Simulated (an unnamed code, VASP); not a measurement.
# Cross-check of Ga4SbAs3 between VASP and the unnamed code

Aim: how closely do two programs agree when they are given the same cell, functional and k mesh? The cell is generated by rule, not measured, and may not be a known phase. The cell is taken from a series of runs on this material, whose earlier steps may have relaxed, scaled, displaced or heated it; both programs get it as it stands.

Calculated with the unnamed code; plane waves, with VASP 6.6.1 beside it; LDA.

### 1. The structure

It takes space group P-43m (No. 215, cubic). Conventional cell: a = 5.719 Å, b = 5.719 Å, c = 5.719 Å, α = 90.00°, β = 90.00°, γ = 90.00°. Nearest to Ga lie 3 As at 2.45 Å and 1 Sb at 2.56 Å. As has 4 Ga at 2.45 Å nearest. Nearest to Sb lie 4 Ga at 2.56 Å. Farther neighbours are not listed.

### 2. The unnamed code: relaxation of cell and atoms, LDA, pair 1

The unnamed code runs on its PAW soft_1 files.

The relaxed volume is the usual yardstick between codes: in a stiff, nearly cubic crystal its relative difference is about their pressure difference at one cell divided by the bulk modulus.

input.yaml reads:

```yaml
crystal:
  lattice:
    - [5.7188569453, 0.0, 0.0]
    - [0.0, 5.7188569453, 0.0]
    - [0.0, 0.0, 5.7188569453]
  atoms:
    - { symbol: Ga, position: [-0.0084060186, -0.0084060186, -0.0084060186] }
    - { symbol: Ga, position: [0.5084060186, 0.5084060186, -0.0084060186] }
    - { symbol: Ga, position: [0.5084060186, -0.0084060186, 0.5084060186] }
    - { symbol: Ga, position: [-0.0084060186, 0.5084060186, 0.5084060186] }
    - { symbol: As, position: [0.75, 0.75, 0.25] }
    - { symbol: As, position: [0.75, 0.25, 0.75] }
    - { symbol: As, position: [0.25, 0.75, 0.75] }
    - { symbol: Sb, position: [0.25, 0.25, 0.25] }
kpoints:
  mp_grid: { grid: [6, 6, 6] }
hamiltonian:
  xc: lda
  pseudopotentials: { kind: paw, paw: { folder: soft_1 }, xc_functional: pbe }
scf:
  occupations: { method: gaussian, width: 0.02 }
output:
  forces: true
  stress: true
  eigenvalues: true
relax:
  adjacent_minimum: "off"
  f_tol: 0.001
  max_steps: 60
  cell: { stress_tol: 0.01 }
```

On the command line:

```sh
dft run input.yaml --threads 4 --pin off --max-ram 16384MiB --backend cpu --events-out ev --progress --plain --runs-dir out
```

Numbers of over 12 decimals in the logs are rounded to 6 here.

Log:

```text
Engine: dft, aarch64-unknown-linux-gnu
Pseudopotentials: kind: paw
Pseudopotential: Ga, paw, valence charge 13, recommended cutoff 420 eV (normal), soft_1/Ga.paw
Pseudopotential: As, paw, valence charge 15, recommended cutoff 420 eV (normal), soft_1/As.paw
Pseudopotential: Sb, paw, valence charge 15, recommended cutoff 420 eV (normal), soft_1/Sb.paw
Functional definition: SPW92
  exchange = slater_x
  correlation = pw_c
Crystal: 8 atoms, lattice volume = 187.037 Å³
Basis set: ecut = 420 eV, 3743 PW (Γ)
Bands: 68, of which v1, the nominal top of the filled ones, is band 56 counted from 1 (55 counted from 0)
Symmetry: 24 space group operations
Space group: P-43m (ITA 215), of the structure as read, at distance tolerance 5.7e-5 Å
k-points: 20 of 216 (time reversal used)
Non-local potential: Ga, projectors of the file, l = 0: 2, l = 1: 2, l = 2: 3, l = 3: 1
Non-local potential: As, projectors of the file, l = 0: 2, l = 1: 2, l = 2: 3, l = 3: 1
Non-local potential: Sb, projectors of the file, l = 0: 2, l = 1: 2, l = 2: 2, l = 3: 1
PAW form: soft (Blöchl's): semilocal exchange-correlation on the pseudo side does not see the compensation charge
PAW frozen core: Ga, regenerated for the run's functional, and the local potential with it (the file was generated under x = pbe(κ = 0.804, μ = 0.219515), c = pbe(β = 0.066725))
PAW frozen core: As, regenerated for the run's functional, and the local potential with it (the file was generated under x = pbe(κ = 0.804, μ = 0.219515), c = pbe(β = 0.066725))
PAW frozen core: Sb, regenerated for the run's functional, and the local potential with it (the file was generated under x = pbe(κ = 0.804, μ = 0.219515), c = pbe(β = 0.066725))
PAW one-centre angular grid: Ga, 590 points (default); XC on 64 Gauss nodes
PAW one-centre angular grid: As, 590 points (default); XC on 64 Gauss nodes
PAW one-centre angular grid: Sb, 590 points (default); XC on 64 Gauss nodes
Initial density: superposition of atomic densities (chi_scale 0.1, normalization cell, long waves kept (reshape's long-wave potential 0.01 eV rms))
Initial wavefunctions: pseudopotential atomic-orbital guess
Functional: x = slater, c = lda
SCF iter   1: F=—  HF=-35487.431872 eV  |F-HF|=—  |Δ(HF+E_count)|=         —  Δρ=3.91e-2  dr2=1.95e0  ethr=3.10e-3  ⟨swp⟩=6.2  Hψ=4852  notcnv=0  defer=2
preconditioner: auto → Resta (q_TF=auto, 2.505 Å⁻¹)  ε∞=3.4  [insulator: Δε(μ)=0.179 eV  Ē_g=14.790 eV  σ=0.020 eV  W_gap=1.00  n_scr=56 (ndim 8)  ℏωp=23.0 eV  f_vac=0.001  D(μ)=0.00/eV (n_scr^D=0)  ε∞_Penn≈3.4]
SCF iter   2: F=—  HF=-35487.057164 eV  |F-HF|=—  |Δ(HF+E_count)|=   3.75e-1  Δρ=2.19e-2  dr2=6.94e-1  ethr=1.75e-3  ⟨swp⟩=2.0  Hψ=1691  notcnv=0  defer=129
SCF iter   3: F=—  HF=-35486.836777 eV  |F-HF|=—  |Δ(HF+E_count)|=   2.20e-1  Δρ=1.90e-3  dr2=9.14e-3  ethr=6.20e-4  ⟨swp⟩=2.8  Hψ=1681  notcnv=0  defer=129
SCF iter   4: F=—  HF=-35486.835142 eV  |F-HF|=—  |Δ(HF+E_count)|=   1.64e-3  Δρ=1.73e-3  dr2=4.03e-3  ethr=8.16e-6  ⟨swp⟩=2.0  Hψ=2462  notcnv=0  defer=129
SCF iter   5: F=—  HF=-35486.834957 eV  |F-HF|=—  |Δ(HF+E_count)|=   1.85e-4  Δρ=4.27e-4  dr2=6.07e-4  ethr=3.60e-6  ⟨swp⟩=2.0  Hψ=2062  notcnv=0  defer=129
SCF iter   6: F=—  HF=-35486.834807 eV  |F-HF|=—  |Δ(HF+E_count)|=   1.50e-4  Δρ=1.70e-4  dr2=6.83e-5  ethr=5.42e-7  ⟨swp⟩=2.0  Hψ=2352  notcnv=0  defer=129
SCF iter   7: F=—  HF=-35486.834802 eV  |F-HF|=—  |Δ(HF+E_count)|=   5.84e-6  Δρ=4.46e-5  dr2=3.27e-6  ethr=6.10e-8  ⟨swp⟩=2.0  Hψ=2098  notcnv=0  defer=129
SCF iter   8: F=—  HF=-35486.834805 eV  |F-HF|=—  |Δ(HF+E_count)|=   3.11e-6  Δρ=1.73e-5  dr2=3.57e-7  ethr=2.92e-9  ⟨swp⟩=2.0  Hψ=2352  notcnv=0  defer=129
SCF iter   9: F=-35486.834805 eV  HF=-35486.834805 eV  |F-HF|=7.58e-9  |Δ(HF+E_count)|=   4.28e-7  Δρ=2.76e-6  dr2=1.54e-8  ethr=8.93e-11  ⟨swp⟩=10.4  Hψ=6543  notcnv=0
SCF 1 converged in 9 iterations: F = -35486.834805 eV  dr2 = 1.54e-8
  greatest PAW one-centre occupation: 0.999 electrons in one spin orbital (limit 2), on the As atom at site 5 (counted from 0), in its partial waves of l = 2
relax step   1: F+E_penalty+E_count = -35486.83480505 eV  Δ(F+E_penalty+E_count) = +0.000e0 eV  max|allowed force component| = 5.631e-5 eV/Å  Δτ_max = 0.0000 Å  P = -0.018 GPa  Ω = 187.037 Å³  (9 SCF iters, dr2 threshold 1.00e-7 eV, accepted)
[...]
relax step   2: F+E_penalty+E_count = -35486.83481479 eV  Δ(F+E_penalty+E_count) = -9.746e-6 eV  max|allowed force component| = 4.197e-4 eV/Å  Δτ_max = 0.0001 Å  P = -0.001 GPa  Ω = 186.990 Å³  energy of the carried Pulay correction = +7.042e-6 eV  (5 SCF iters, dr2 threshold 7.79e-10 eV, accepted)
[...]
relax step   3: F+E_penalty+E_count = -35486.83481480 eV  Δ(F+E_penalty+E_count) = -4.584e-10 eV  max|allowed force component| = 4.204e-4 eV/Å  Δτ_max = 0.0000 Å  P = -0.001 GPa  Ω = 186.990 Å³  stress off target by 1.19e-3 GPa  SCF on the basis re-selected at this cell (its energy is not comparable with the rows above)  (6 SCF iters)
basis re-selected at this cell: Δ(F+E_penalty+E_count) = -4.584e-10 eV, ΔP = -0.000 GPa vs the last step (what re-selecting the basis moved, of the pressure what is left beyond the Pulay correction that the steps carried, after the strain that the cell walked since its last selection, with what the two solves' SCF thresholds leave and, on support functions, any second-order correction that the steps lacked; it is no  [...]
SCF converged after 6 iterations
Free energy (F): -35486.834815 eV
Harris-Foulkes:  -35486.834815 eV  (|F-HF|=7.28e-12)
Internal energy: -35486.834665 eV  (E = F + TS)
E sigma→0 (E₀):  -35486.834740 eV
Entropy (-TS):   -0.000150 eV (-0.019 meV/atom)
Fermi energy:    8.033139 eV
--- Per-component energies (eV) ---
  E_band       = -1224.368458
  E_kinetic    = 911.695261
  E_local      = -14282.514196  (includes V_loc(G=0)·N_el)
  E_nonlocal   = -1139.869523
  E_hartree    = 8091.180848
  E_xc         = -562.933719
  E_vxc        = -540.859961  (∫ρ·V_xc dr)
  E_paw        = -17854.554221  (= ΣΔE_a)
  E_vpaw       = -2355.180914  (= ΣTr[D̂ρ^β])
  E_aug_tail   = -0.000772  (compensation charges beyond the density's cutoff)
  E_ewald      = -10663.536767
  E_core_change = 13.698423  (= ΣΔE_core)
  E_smearing   = -0.000150  (= −TS)
  E_closure    = -0.000000  (closes the sum)
  Σ components = -35486.834815   (vs F -35486.834815, Δ=0.00e0)
--- Forces (eV/Å), atoms counted from 1 ---
  atom   1  Ga    -0.00042038    -0.00042038    -0.00042038
  atom   2  Ga     0.00042038     0.00042038    -0.00042038
  atom   3  Ga     0.00042038    -0.00042038     0.00042038
  atom   4  Ga    -0.00042038     0.00042038     0.00042038
  atom   5  As    -0.00000000    -0.00000000     0.00000000
  atom   6  As    -0.00000000    -0.00000000     0.00000000
  atom   7  As    -0.00000000    -0.00000000     0.00000000
  atom   8  Sb     0.00000000    -0.00000000     0.00000000
  max |Σ_I F_I| component: 4.05e-17 eV/Å
--- Stress (GPa, compression-positive) ---
       -0.001192      -0.000000       0.000000
       -0.000000      -0.001192       0.000000
        0.000000       0.000000      -0.001192
  P = ⅓ Tr σ = -0.0012 GPa (-0.012 kbar)
--- Band table (eV; the first three rows and the last of 20) ---
  k-point 0: bands = [... 52 lower, 5.2846, 8.0194, 8.0194, 8.0194, 8.0333, 9.2819, 9.2819, 9.3040, ... 8 higher]
  k-point 1: bands = [... 52 lower, 5.3390, 6.6874, 7.6654, 7.6654, 8.9771, 9.3093, 9.7378, 9.7714, ... 8 higher]
  k-point 2: bands = [... 52 lower, 5.6524, 5.6524, 6.9749, 6.9749, 9.2297, 10.1213, 10.2415, 10.7651, ... 8 higher]
  k-point 19: bands = [... 52 lower, 6.6370, 7.1880, 7.1880, 7.1880, 8.4911, 8.4911, 8.4911, 9.4622, ... 8 higher]
--- Relaxed structure (2 steps of the walk, 2 accepted, 1 SCFs on fresh bases) ---
  F+E_penalty+E_count = -35486.83481480 eV   max|allowed force component| = 4.204e-4 eV/Å   (the final SCF, on the basis selected at the relaxed cell)
  cell:  # Å, volume = 186.9897 Å³
    - [5.718374, 0, 0]
    - [0, 5.718374, 0]
    - [0, 0, 5.718374]
  atoms:
    - { symbol: Ga, position: [-0.00839983, -0.00839983, -0.00839983] }
    - { symbol: Ga, position: [0.508400, 0.508400, -0.00839983] }
    - { symbol: Ga, position: [0.508400, -0.00839983, 0.508400] }
    - { symbol: Ga, position: [-0.00839983, 0.508400, 0.508400] }
    - { symbol: As, position: [0.750000, 0.750000, 0.25] }
    - { symbol: As, position: [0.750000, 0.25, 0.750000] }
    - { symbol: As, position: [0.25, 0.750000, 0.750000] }
    - { symbol: Sb, position: [0.25, 0.25, 0.25] }
```

It took 24 s on 4 threads of Arm Neoverse V1, shared host; peak memory 0.65 GiB.

[end of part 1 of 3]

[Lines on the potential files, build, host, timing and source positions are cut from VASP's logs without a mark.]

[Logs are printed without paths, hosts, clocks, repeated set-up lines and the standing remarks that a program may print on its own settings, such as how far it seeks lower states.]

[Hosts, paths, dates, database ids (printed as entryN), source tags and the programs' standing remarks are cut or masked in the printed files.]

[VASP runs that did not converge can be left out without a line of their own.]
